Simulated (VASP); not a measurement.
Method: PBE GGA, VASP's PBE PAW potentials (set 64) (plane waves; VASP).

Input for VASP

**INCAR**
```
! general
SYSTEM  = AuZn
PREC    = Accurate
ENCUT   = 300   ! plane-wave cut-off (eV)
LREAL   = F
LASPH   = T

! electronic loop
EDIFF   = 1E-6
NELM    = 100
ALGO    = Normal   ! blocked Davidson
LMAXMIX = 6

! smearing
ISMEAR  = 0   ! Gaussian
SIGMA   = 0.2

! functional
GGA     = PE

! ions
ISIF    = 2

! output
LWAVE   = F
LCHARG  = F
```

**KPOINTS**
```
Automatic mesh
0
Gamma
8 8 8
0 0 0
```

File POSCAR:
```
AuZn
1.0
  3.1500000000   0.0000000000   0.0000000000
  0.0000000000   3.1500000000   0.0000000000
  0.0000000000   0.0000000000   3.1500000000
Zn Au
1 1
Direct
  0.4868120000   0.4968190000   0.4961740000
  0.0131880000   0.0031810000   0.0038260000
```

POTCAR, in this order: Zn Au (PBE.64 set). Program: vasp_std.

Output

OSZICAR:
```
       N       E                     dE             d eps       ncg     rms          rms(c)
DAV:   1     0.877722395424E+02    0.87772E+02   -0.85390E+03  8308   0.133E+03
DAV:   2    -0.288458690708E+01   -0.90657E+02   -0.87956E+02  8318   0.259E+02
DAV:   3    -0.516569865631E+01   -0.22811E+01   -0.22752E+01  9326   0.498E+01
DAV:   4    -0.517792229225E+01   -0.12224E-01   -0.12223E-01  9095   0.316E+00
DAV:   5    -0.517806006715E+01   -0.13777E-03   -0.13778E-03  9424   0.345E-01    0.859E+00
DAV:   6    -0.476938660898E+01    0.40867E+00   -0.13919E+00  7954   0.136E+01    0.549E+00
DAV:   7    -0.474320091363E+01    0.26186E-01   -0.34138E-02 10220   0.432E+00    0.288E+00
DAV:   8    -0.473499448894E+01    0.82064E-02   -0.94744E-03  9284   0.107E+00    0.141E-01
DAV:   9    -0.473499896862E+01   -0.44797E-05   -0.29323E-04  9038   0.265E-01    0.691E-02
DAV:  10    -0.473500918084E+01   -0.10212E-04   -0.43559E-05  9491   0.877E-02    0.166E-02
DAV:  11    -0.473500979231E+01   -0.61147E-06   -0.61816E-06  8619   0.522E-02
   1 F= -.47350098E+01 E0= -.47311131E+01  d E =-.779340E-02
```

**OUTCAR**
```
------------------------ aborting loop because EDIFF is reached ----------------------------------------
  FORCE on cell =-STRESS in cart. coord.  units (eV):
  Direction    XX          YY          ZZ          XY          YZ          ZX
  --------------------------------------------------------------------------------------
  Total        0.8611102      0.9162951      0.9149016      0.0321512      0.0091799      0.0386511
  in kB       44.1405416     46.9693228     46.8978890      1.6480718      0.4705608      1.9812553
  external PRESSURE =      46.0025845 kB  Pullay stress =       0.0000000 kB
  volume of cell :       31.26
      direct lattice vectors                 reciprocal lattice vectors
     3.150000000  0.000000000  0.000000000     0.317460317  0.000000000  0.000000000
     0.000000000  3.150000000  0.000000000     0.000000000  0.317460317  0.000000000
     0.000000000  0.000000000  3.150000000     0.000000000  0.000000000  0.317460317
 POSITION                                       TOTAL-FORCE (eV/Angst)
 -----------------------------------------------------------------------------------
      1.53346      1.56498      1.56295         0.315481      0.077731      0.093595
      0.04154      0.01002      0.01205        -0.315481     -0.077731     -0.093595
 -----------------------------------------------------------------------------------
    total drift:                               -0.000852     -0.002537     -0.002662
  FREE ENERGIE OF THE ION-ELECTRON SYSTEM (eV)
  ---------------------------------------------------
  free  energy   TOTEN  =        -4.7350097923 eV

  energy  without entropy=       -4.7272163919  energy(sigma->0) =       -4.73111309
```
(Selected blocks of OUTCAR.)

### OUTCAR
```
 val. band max:        6.7975962832   @ k =   0.5000  -0.3750   0.2500

 cond. band min:       7.1397651576   @ k =  -0.1250   0.3750   0.3750


 Fermi energy:         6.9869758595

 k-point     1 :       0.0000    0.0000    0.0000
  band No.  band energies     occupation
      1      -3.5349      2.00000
      2      -1.0397      2.00000
      3      -1.0280      2.00000
      4      -0.3517      2.00000
      5      -0.3401      2.00000
      6      -0.3393      2.00000
      7       1.6382      2.00000
      8       1.6544      2.00000
      9       3.3248      2.00000
     10       3.3249      2.00000
     11       3.3319      2.00000
     12      12.0586      0.00000
     13      12.0599      0.00000
     14      12.0933      0.00000
     15      15.8607      0.00000

 k-point     2 :       0.1250    0.0000    0.0000
  band No.  band energies     occupation
      1      -3.2601      2.00000
      2      -0.9810      2.00000
      3      -0.9489      2.00000
      4      -0.3465      2.00000
      5      -0.3433      2.00000
      6      -0.3258      2.00000
      7       1.6112      2.00000
      8       1.7127      2.00000
      9       3.1269      2.00000
     10       3.1271      2.00000
     11       3.3097      2.00000
     12      10.2696      0.00000
     13      12.5683      0.00000
     14      12.5692      0.00000
     15      16.8133      0.00000

 k-point     3 :       0.0000    0.1250    0.0000
  band No.  band energies     occupation
      1      -3.2593      2.00000
      2      -0.9747      2.00000
      3      -0.9557      2.00000
      4      -0.3542      2.00000
      5      -0.3425      2.00000
      6      -0.3195      2.00000
      7       1.5985      2.00000
      8       1.7238      2.00000
      9       3.1305      2.00000
     10       3.1319      2.00000
     11       3.3056      2.00000
     12      10.2483      0.00000
     13      12.5713      0.00000
     14      12.6009      0.00000
     15      16.7905      0.00000
...
```

At this cut-off the stress carries a Pulay error, which pulls relaxed volumes low. Unless said otherwise, spin-orbit coupling is left out, though it shifts the bands of the heavy elements here.

The structure is a typed AuZn crystal. The cell was not relaxed at this level, atoms are displaced from their ideal sites. The electron count is odd and the run is not spin-polarised, which forces a metal.
